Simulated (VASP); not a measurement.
Crystal: InGaO2.

```
CELL_PARAMETERS angstrom
3.76475 0.00000 0.00000
0.00000 3.76475 0.00000
0.00000 0.00000 5.36184
ATOMIC_POSITIONS crystal
In 0.00000 0.00000 0.50000
Ga 0.00000 0.00000 0.00000
O 0.50000 0.50000 0.33976
O 0.50000 0.50000 0.66024
```

The cell was built by a generator and needn't be a form met in nature.

```yaml
Program: VASP 6.6.1
Task: relaxation of cell and atoms
Functional: PBE
Potentials_or_basis: VASP PAW PBE potentials, release 64 (In_d, Ga_d, O)
Cutoff: 520 eV
k_mesh: 4 × 4 × 3
Occupations: gaussian, width 0.15 eV
Spin: no spin polarisation
```

At the start: pressure -5.7 GPa; volume 19.00 Å³/atom.

Where does the relaxation end?

Over 20 steps the energy falls by 135.8 meV/atom and the volume is 16.59 Å³/atom (-12.7 %); space group P4/mmm (No. 123, to 0.05 Å).

Step by step:
| step | energy change (eV) | largest force (eV/Å) | pressure (GPa) | volume (Å³) |
| --- | --- | --- | --- | --- |
| 1 | 0.0000 | 1.9818 | -5.68 | 75.99 |
| 2 | -0.3262 | 0.4799 | 2.83 | 68.82 |
| 3 | -0.3347 | 0.0869 | 0.61 | 69.74 |
| 4 | -0.3348 | 0.0177 | 1.67 | 69.58 |
| 5 | -0.4336 | 0.1192 | 1.50 | 69.35 |
| 6 | -0.4603 | 0.3680 | 1.47 | 69.13 |
| 7 | -0.4804 | 1.0965 | 2.15 | 68.51 |
| 8 | -0.4780 | 0.4732 | -3.69 | 71.20 |
| 9 | -0.5258 | 0.1084 | -1.08 | 69.78 |
| 10 | -0.5259 | 0.1289 | -1.05 | 69.75 |
| 11 | -0.5160 | 0.5240 | 0.58 | 69.13 |
| 12 | -0.5258 | 0.1337 | -1.04 | 69.71 |
| 13 | -0.5340 | 0.1457 | -0.70 | 68.57 |
| 14 | -0.5321 | 0.1249 | 0.82 | 66.06 |
| 15 | -0.5373 | 0.1237 | 0.30 | 67.20 |
| 16 | -0.5374 | 0.1375 | -0.34 | 67.43 |
| 17 | -0.5374 | 0.1182 | 0.61 | 67.26 |
| 18 | -0.5374 | 0.1344 | -0.12 | 67.35 |
| 19 | -0.5409 | 0.0878 | 0.16 | 66.90 |
| 20 | -0.5431 | 0.0485 | 0.45 | 66.38 |

Final structure:
```xyz
4
Lattice="3.3717 0.0000 0.0000 0.0000 3.3717 0.0000 0.0000 0.0000 5.8387" Properties=species:S:1:pos:R:3 pbc="T T T"
In    0.0000    0.0000    2.9193
Ga    0.0000    0.0000    0.0000
O     1.6859    1.6859    2.0977
O     1.6859    1.6859    3.7410
```

Caveat: the k mesh is coarse (spacing up to 0.42 Å⁻¹), so the values aren't converged.

Run time: the PBE cell relaxation behind this (4 atoms in its input) needed 65 s (wall time) on one MPI rank of Intel Xeon 6975P-C (Granite Rapids). Command: `mpirun -np 1 vasp_std > vasp.out`. The host was shared, so the time is rough.
